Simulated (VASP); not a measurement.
Level of theory: LDA (Ceperley-Alder, Perdew-Zunger), VASP's LDA PAW potentials (set 64) (plane waves; VASP 6.6.1).

VASP ran on this input.

POSCAR:
```
ZrRh
1
    3.2267615487    -0.0000000000     0.0000000000
   -0.0000000000     3.2267615487    -0.0000000000
    0.0000000000    -0.0000000000     3.2267615487
Rh Zr
1 1
Direct
  0.0000000000   0.0000000000   0.0000000000
  0.5000000000   0.5000000000   0.5000000000
```

### INCAR
```
SYSTEM = ZrRh
PREC = Accurate; ENCUT = 400; LREAL = .FALSE.
LASPH = .TRUE.; ICHARG = 11
EDIFF = 1E-7; NELM = 100; ALGO = Normal
LMAXMIX = 4
ISMEAR = 0; SIGMA = 0.05
LWAVE = .FALSE.; LCHARG = .FALSE.; LORBIT = 11
```

File KPOINTS:
```
k-points along high-symmetry lines
15
Line-mode
Reciprocal
  0.000000   0.000000   0.000000 ! GAMMA
  0.000000   0.500000   0.000000 ! X

  0.000000   0.500000   0.000000 ! X
  0.500000   0.500000   0.000000 ! M

  0.500000   0.500000   0.000000 ! M
  0.000000   0.000000   0.000000 ! GAMMA

  0.000000   0.000000   0.000000 ! GAMMA
  0.500000   0.500000   0.500000 ! R

  0.500000   0.500000   0.500000 ! R
  0.000000   0.500000   0.000000 ! X

  0.500000   0.500000   0.500000 ! R
  0.500000   0.500000   0.000000 ! M
```

POTCAR, in this order: Rh_pv Zr_sv (LDA.64 set). Program: vasp_std. Read from the step before: CHGCAR.

The resulting files:

File OSZICAR:
```
       N       E                     dE             d eps       ncg     rms          rms(c)
DAV:   1     0.226290053834E+03    0.22629E+03   -0.14212E+04  3156   0.136E+03
DAV:   2    -0.934171475917E+01   -0.23563E+03   -0.23263E+03  3485   0.433E+02
DAV:   3    -0.195455888452E+02   -0.10204E+02   -0.10074E+02  5182   0.774E+01
DAV:   4    -0.198271793227E+02   -0.28159E+00   -0.28132E+00  3590   0.881E+00
DAV:   5    -0.198321540328E+02   -0.49747E-02   -0.49739E-02  4282   0.106E+00
DAV:   6    -0.198322179064E+02   -0.63874E-04   -0.63871E-04  3749   0.110E-01
DAV:   7    -0.198322189276E+02   -0.10212E-05   -0.10226E-05  4551   0.122E-02
DAV:   8    -0.198322189385E+02   -0.10916E-07   -0.97591E-08  3116   0.124E-03
   1 F= -.19832219E+02 E0= -.19830331E+02  d E =-.377677E-02
```

OUTCAR:
```
 val. band max:       11.1218649760   @ k =   0.4643   0.4643   0.0000

 cond. band min:      11.1578865004   @ k =   0.3929   0.3929   0.3929



 k-point     1 :       0.0000    0.0000    0.0000
  band No.  band energies     occupation
      1     -37.4109      2.00000
      2     -34.9521      2.00000
      3     -34.9521      2.00000
      4     -34.9521      2.00000
      5     -15.3726      2.00000
      6     -15.3726      2.00000
      7     -15.3726      2.00000
      8       4.3280      2.00000
      9       6.1364      2.00000
     10       6.1364      2.00000
     11       8.9829      2.00000
     12       8.9829      2.00000
     13       8.9829      2.00000
     14      12.6041      0.00000
     15      12.6041      0.00000
     16      15.9277      0.00000
     17      15.9277      0.00000

 k-point     2 :       0.0000    0.0357    0.0000
  band No.  band energies     occupation
      1     -37.4106      2.00000
      2     -34.9524      2.00000
      3     -34.9520      2.00000
      4     -34.9520      2.00000
      5     -15.3799      2.00000
      6     -15.3723      2.00000
      7     -15.3723      2.00000
      8       4.3554      2.00000
      9       6.1483      2.00000
     10       6.1572      2.00000
     11       8.9806      2.00000
     12       8.9806      2.00000
     13       8.9891      2.00000
     14      12.5774      0.00000
     15      12.6147      0.00000
     16      15.8299      0.00000
     17      15.8699      0.00000

 k-point     3 :       0.0000    0.0714    0.0000
  band No.  band energies     occupation
      1     -37.4100      2.00000
      2     -34.9530      2.00000
      3     -34.9518      2.00000
      4     -34.9518      2.00000
      5     -15.4013      2.00000
      6     -15.3714      2.00000
      7     -15.3714      2.00000
      8       4.4368      2.00000
      9       6.1840      2.00000
     10       6.2189      2.00000
     11       8.9738      2.00000
     12       8.9738      2.00000
...
```

The density is held fixed in this step, so its total energy and stress have no physical meaning.

The structure comes from a measured ZrRh entry (Pm-3m) of the Crystallography Open Database, whose conditions weren't checked. It was relaxed first. The electron count is odd and the run is not spin-polarised, which forces a metal.
